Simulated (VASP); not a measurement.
OSZICAR of a VASP run on Au$_{36}$W$_{7}$S$_{14}$:

OSZICAR:
```
       N       E                     dE             d eps       ncg     rms          rms(c)
DAV:   1    -0.272341179701E+03   -0.27234E+03   -0.28061E-02  4448   0.113E+00    0.528E-01
DAV:   2    -0.272417856344E+03   -0.76677E-01   -0.14274E-01  4303   0.361E+00    0.139E+00
DAV:   3    -0.272323731840E+03    0.94125E-01   -0.98459E-02  4016   0.272E+00    0.223E-01
DAV:   4    -0.272323653909E+03    0.77931E-04   -0.57593E-03  2855   0.231E-01    0.100E-01
DAV:   5    -0.272323613419E+03    0.40489E-04   -0.14690E-03  2848   0.881E-02    0.683E-02
DAV:   6    -0.272323588317E+03    0.25102E-04   -0.17608E-04  2856   0.243E-02    0.430E-02
DAV:   7    -0.272323595952E+03   -0.76342E-05   -0.25111E-05  2880   0.224E-02    0.285E-02
DAV:   8    -0.272323600199E+03   -0.42478E-05   -0.10032E-05  2776   0.151E-02    0.172E-02
DAV:   9    -0.272323606199E+03   -0.60002E-05   -0.19061E-05  2792   0.154E-02    0.139E-02
DAV:  10    -0.272323611661E+03   -0.54619E-05   -0.85321E-06  2816   0.937E-03    0.781E-03
DAV:  11    -0.272323620584E+03   -0.89227E-05   -0.86550E-07  1608   0.167E-03    0.694E-03
DAV:  12    -0.272323646560E+03   -0.25976E-04   -0.18991E-06  1871   0.431E-03    0.332E-03
DAV:  13    -0.272323659383E+03   -0.12824E-04   -0.13160E-06  1784   0.313E-03    0.288E-03
DAV:  14    -0.272323662655E+03   -0.32713E-05   -0.28929E-07  1664   0.784E-04    0.173E-03
DAV:  15    -0.272323669912E+03   -0.72577E-05   -0.58460E-07  1719   0.768E-04    0.125E-03
DAV:  16    -0.272323674147E+03   -0.42348E-05   -0.38451E-07  1752   0.693E-04    0.805E-04
DAV:  17    -0.272323675445E+03   -0.12977E-05   -0.10757E-07  1608   0.467E-04    0.608E-04
DAV:  18    -0.272323676153E+03   -0.70770E-06   -0.81769E-08  1568   0.305E-04
   1 F= -.30213925E+03 E0= -.30213449E+03  d E =-.142773E-01
```

Task: Which electronic solver shows in the log?

Result: It is blocked Davidson (ALGO = Normal, or the opening steps of other solvers). The INCAR had ALGO = Normal.

Task: Can the final energy be trusted as converged?

Result: Self-consistency was reached. It stopped with EDIFF = 1E-6, NELM = 100 (PBE GGA with D3 dispersion (Becke-Johnson damping), plane waves, VASP's PBE PAW potentials (set 64)). This was a single-point run with the atoms held fixed, so the energy is that of an unrelaxed interface, with forces up to 0.87 eV/Å.

The cell is a monolayer of tungsten disulfide on a thin gold slab, on one in-plane lattice. The gold is squeezed in-plane to fit the sulfide, so the energy includes the strain of the gold.
